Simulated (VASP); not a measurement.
These are rev-vdW-DF2, VASP's PBE PAW potentials (set 64) (plane waves; VASP) values and carry that method's errors.

VASP input:

POSCAR:
```
YN
4.8811970
  0.0000000000   0.4999999520   0.4999999520
  0.4999999520   0.0000000000   0.4999999520
  0.4999999520   0.4999999520   0.0000000000
Y N
1 1
Cart
  0.0000000000   0.0000000000   0.0000000000
  0.4999999520   0.4999999520   0.4999999520
```

INCAR:
```
SYSTEM = YN
PREC = Accurate
ENCUT = 520
EDIFF = 1E-7
NELM = 100
ALGO = Normal
LREAL = .FALSE.
LASPH = .TRUE.
ISMEAR = 0
SIGMA = 0.05
GGA = MK
PARAM1 = 0.1234568
PARAM2 = 0.7114
ZAB_VDW = -1.8867
LUSE_VDW = .TRUE.
AGGAC = 0.0
LMAXMIX = 4
LWAVE = .FALSE.
LCHARG = .FALSE.
ISIF = 2
```

KPOINTS:
```
Automatic
0
gamma
 9 9 9
```

POTCAR, in this order: Y_sv N (PBE.64 set). Program: vasp_std.

Output of the run:

### OSZICAR
```
       N       E                     dE             d eps       ncg     rms          rms(c)
DAV:   1     0.577553868692E+02    0.57755E+02   -0.88732E+03   848   0.135E+03
DAV:   2    -0.158391238942E+02   -0.73595E+02   -0.67488E+02  1132   0.253E+02
DAV:   3    -0.188973093739E+02   -0.30582E+01   -0.30381E+01  1120   0.462E+01
DAV:   4    -0.189884932471E+02   -0.91184E-01   -0.91155E-01  1068   0.746E+00
DAV:   5    -0.189903304397E+02   -0.18372E-02   -0.18371E-02  1076   0.871E-01    0.318E+01
DAV:   6    -0.154310205068E+02    0.35593E+01   -0.18500E+01  1000   0.310E+01    0.329E+01
DAV:   7    -0.152535808754E+02    0.17744E+00   -0.13834E+00  1040   0.890E+00    0.244E+01
DAV:   8    -0.152413403311E+02    0.12241E-01   -0.29175E-01  1016   0.509E+00    0.895E+00
DAV:   9    -0.152289074705E+02    0.12433E-01   -0.46005E-02  1040   0.183E+00    0.678E-01
DAV:  10    -0.152290498531E+02   -0.14238E-03   -0.62216E-04  1036   0.251E-01    0.599E-01
DAV:  11    -0.152292566775E+02   -0.20682E-03   -0.78986E-04   960   0.308E-01    0.867E-02
DAV:  12    -0.152292483559E+02    0.83216E-05   -0.85768E-05  1020   0.837E-02    0.114E-01
DAV:  13    -0.152292479189E+02    0.43698E-06   -0.38599E-06  1100   0.190E-02    0.314E-02
DAV:  14    -0.152292478175E+02    0.10139E-06   -0.47932E-07  1028   0.661E-03    0.129E-02
DAV:  15    -0.152292476746E+02    0.14286E-06   -0.31426E-07   944   0.544E-03    0.102E-03
DAV:  16    -0.152292476722E+02    0.24618E-08   -0.74201E-09   440   0.879E-04
   1 F= -.15229248E+02 E0= -.15229247E+02  d E =-.164889E-05
```

OUTCAR:
```
------------------------ aborting loop because EDIFF is reached ----------------------------------------
  FORCE on cell =-STRESS in cart. coord.  units (eV):
  Direction    XX          YY          ZZ          XY          YZ          ZX
  --------------------------------------------------------------------------------------
  Total       -0.0018283     -0.0018283     -0.0018283     -0.0000000      0.0000000      0.0000000
  in kB       -0.1007507     -0.1007507     -0.1007507     -0.0000000      0.0000000      0.0000000
  external PRESSURE =      -0.1007507 kB  Pullay stress =       0.0000000 kB
  volume of cell :       29.07
      direct lattice vectors                 reciprocal lattice vectors
     0.000000000  2.440598266  2.440598266    -0.204867801  0.204867801  0.204867801
     2.440598266  0.000000000  2.440598266     0.204867801 -0.204867801  0.204867801
     2.440598266  2.440598266  0.000000000     0.204867801  0.204867801 -0.204867801
 POSITION                                       TOTAL-FORCE (eV/Angst)
 -----------------------------------------------------------------------------------
      0.00000      0.00000      0.00000        -0.000000      0.000000     -0.000000
      2.44060      2.44060      2.44060         0.000000     -0.000000      0.000000
 -----------------------------------------------------------------------------------
    total drift:                                0.000000      0.000000      0.000000
  FREE ENERGIE OF THE ION-ELECTRON SYSTEM (eV)
  ---------------------------------------------------
  free  energy   TOTEN  =       -15.2292476722 eV

  energy  without entropy=      -15.2292460233  energy(sigma->0) =      -15.22924685
```
(Selected blocks of OUTCAR.)

The compound is YN in the rock salt structure. It was relaxed first.
